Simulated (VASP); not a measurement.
Input:

```xyz
73
Lattice="4.6933 -8.1290 0.0000 4.6933 8.1290 0.0000 0.0000 0.0000 10.0192" Properties=species:S:1:pos:R:3 pbc="T T T"
Al     1.5644    -0.9032     2.5048
Al     1.5644     0.9032     0.0000
Al     1.5801    -0.9164     7.5463
Al     1.6066     0.8693     5.0430
Al     3.1288     1.8064     2.5048
Al     3.1288     3.6129     0.0000
Al     3.1760     1.8566     7.5526
Al     3.1288     3.6129     5.0096
Al     4.6933     4.5161     2.5048
Al     4.6933     6.3225     0.0000
Al     4.6933     4.5161     7.5144
Al     4.6933     6.3225     5.0096
Al     3.1288    -3.6129     2.5048
Al     3.1288    -1.8064     0.0000
Al     3.1288    -3.6129     7.5144
Al     3.1074    -1.8059     4.9769
Al     4.6933    -0.9032     2.5048
Al     4.6933     0.9032     0.0000
Al     4.6436    -0.9078     7.5506
Al     4.7137     0.8602     4.9891
Al     6.2577     1.8064     2.5048
Al     6.2577     3.6129     0.0000
Al     6.2577     1.8064     7.5144
Al     6.2577     3.6129     5.0096
Al     4.6933    -6.3225     2.5048
Al     4.6933    -4.5161     0.0000
Al     4.6933    -6.3225     7.5144
Al     4.6933    -4.5161     5.0096
Al     6.2577    -3.6129     2.5048
Al     6.2577    -1.8064     0.0000
Al     6.2577    -3.6129     7.5144
Al     6.2577    -1.8064     5.0096
Al     7.8221    -0.9032     2.5048
Al     7.8221     0.9032     0.0000
Al     7.8221    -0.9032     7.5144
Al     7.8221     0.9032     5.0096
N      1.6011    -0.8678     4.3762
N      1.5644     0.9032     1.9137
N      1.5644    -0.9032     9.4281
N      1.5707     0.9314     6.9227
N      3.1071     1.8477     4.3795
N      3.1288     3.6129     1.9137
N      3.1288     1.8064     9.4281
N      3.1288     3.6129     6.9233
N      4.6933     4.5161     4.4185
N      4.6933     6.3225     1.9137
N      4.6933     4.5161     9.4281
N      4.6933     6.3225     6.9233
N      3.1288    -3.6129     4.4185
N      3.1288    -1.8064     1.9137
N      3.1288    -3.6129     9.4281
N      3.1567    -1.7898     6.9298
N      4.6786    -0.9428     4.4669
N      4.6933     0.9032     1.9137
N      4.6933    -0.9032     9.4281
N      4.7367     0.8993     6.8773
N      6.2577     1.8064     4.4185
N      6.2577     3.6129     1.9137
N      6.2577     1.8064     9.4281
N      6.2577     3.6129     6.9233
N      4.6933    -6.3225     4.4185
N      4.6933    -4.5161     1.9137
N      4.6933    -6.3225     9.4281
N      4.6933    -4.5161     6.9233
N      6.2577    -3.6129     4.4185
N      6.2577    -1.8064     1.9137
N      6.2577    -3.6129     9.4281
N      6.2577    -1.8064     6.9233
N      7.8221    -0.9032     4.4185
N      7.8221     0.9032     1.9137
N      7.8221    -0.9032     9.4281
N      7.8221     0.9032     6.9233
H      3.1052     0.0196     6.0320
```
Cell charge -3.

Method: PBE GGA, VASP's PBE PAW potentials (set 64) (plane waves; VASP 6.6.1). Settings: PREC = Normal, LREAL = Auto, ISYM = 0, NELECT = 292.0, EDIFF = 1E-5, 400 eV cut-off, 1×1×1 Γ-centred mesh, Gaussian smearing of 0.050 eV, potentials Al N H.

At this cut-off the stress carries a Pulay error, which pulls relaxed volumes low. The cell is charged, with a uniform compensating background. The supercell is sampled at Γ alone, which is coarse: total energies, pressure and levels can be off, energies of defects by several tenths of an eV.

### Question
The ions are relaxed. Which structure does the run end with?

### Answer

```xyz
73
Lattice="4.6933 -8.1290 0.0000 4.6933 8.1290 0.0000 0.0000 0.0000 10.0192" Properties=species:S:1:pos:R:3 pbc="T T T"
Al     1.5560    -0.9082     2.4782
Al     1.5578     0.9096    10.0173
Al     1.5733    -0.8977     7.5275
Al     1.6798     0.8390     5.0484
Al     3.1309     1.8182     2.4778
Al     3.1304     3.6182    10.0088
Al     3.1312     1.8004     7.5277
Al     3.1307     3.6221     4.9975
Al     4.6880     4.5206     2.5042
Al     4.6914     6.3220    10.0087
Al     4.6928     4.5196     7.5061
Al     4.6878     6.3191     4.9971
Al     3.1295    -3.6061     2.5472
Al     3.1294    -1.8157    10.0173
Al     3.1307    -3.6329     7.5262
Al     3.1302    -1.6757     5.0477
Al     4.7034    -0.9087     2.4786
Al     4.7029     0.9086    10.0171
Al     4.6879    -0.8983     7.5278
Al     4.5822     0.8382     5.0482
Al     6.2527     1.8026     2.5472
Al     6.2590     3.6135     0.0207
Al     6.2783     1.8182     7.5264
Al     6.2615     3.6118     5.0099
Al     4.7005    -6.3259     2.5471
Al     4.6939    -4.5153     0.0205
Al     4.6772    -6.3108     7.5265
Al     4.6925    -4.5171     5.0095
Al     6.2651    -3.6087     2.5043
Al     6.2620    -1.8077    10.0092
Al     6.2622    -3.6098     7.5064
Al     6.2665    -1.8102     4.9977
Al     7.8225    -0.9107     2.5048
Al     7.8236     0.9042     0.0210
Al     7.8242    -0.9052     7.5064
Al     7.8240     0.9063     5.0096
N      1.4965    -0.9426     4.3504
N      1.5613     0.9068     1.9052
N      1.5635    -0.9029     9.4427
N      1.5351     0.9232     6.9889
N      3.1311     1.8868     4.3508
N      3.1300     3.6279     1.8910
N      3.1308     1.8105     9.4429
N      3.1308     3.6093     6.9220
N      4.6915     4.5185     4.4180
N      4.6820     6.3161     1.8910
N      4.6989     4.5155     9.4236
N      4.7000     6.3268     6.9217
N      3.1303    -3.5751     4.4590
N      3.1292    -1.8125     1.9051
N      3.1298    -3.6269     9.4470
N      3.1303    -1.8423     6.9889
N      4.7639    -0.9433     4.3503
N      4.6992     0.9061     1.9050
N      4.6963    -0.9039     9.4431
N      4.7271     0.9223     6.9887
N      6.2267     1.7879     4.4591
N      6.2576     3.6134     1.9385
N      6.2719     1.8142     9.4473
N      6.2569     3.6155     6.9320
N      4.7280    -6.3409     4.4592
N      4.6949    -4.5156     1.9384
N      4.6818    -6.3143     9.4473
N      4.6980    -4.5135     6.9318
N      6.2626    -3.6107     4.4180
N      6.2705    -1.8136     1.8914
N      6.2547    -3.6142     9.4240
N      6.2548    -1.8024     6.9223
N      7.8234    -0.9069     4.4181
N      7.8236     0.9025     1.9387
N      7.8231    -0.8977     9.4239
N      7.8244     0.9013     6.9323
H      3.1304     0.0008     5.6371
```
Cell charge -3.

### Question
How much energy does the relaxation gain?

### Answer
The energy (σ→0) changes by -25.4 meV/atom, in 16 ionic steps.

```tsv
step	E(σ→0) (eV)	max force (eV/Å)	pressure (GPa)	volume (Å³)
1	-503.9561	2.686	7.66	764.49
2	-505.1548	1.564	7.62	764.49
3	-505.2726	1.760	7.54	764.49
4	-505.6181	1.018	7.42	764.49
5	-505.6227	0.920	7.41	764.49
6	-505.7305	0.527	7.39	764.49
7	-505.7400	0.372	7.40	764.49
8	-505.7856	0.166	7.42	764.49
9	-505.7867	0.212	7.42	764.49
10	-505.8017	0.150	7.44	764.49
11	-505.8017	0.148	7.44	764.49
12	-505.8060	0.063	7.44	764.49
13	-505.8062	0.075	7.45	764.49
14	-505.8083	0.034	7.44	764.49
15	-505.8083	0.037	7.44	764.49
16	-505.8090	0.021	7.44	764.49
```

The cell is a supercell with a defect, built from AlN (wurtzite): H_i, charge -3. The run is not spin-polarised, so no state with unpaired spins was tried.
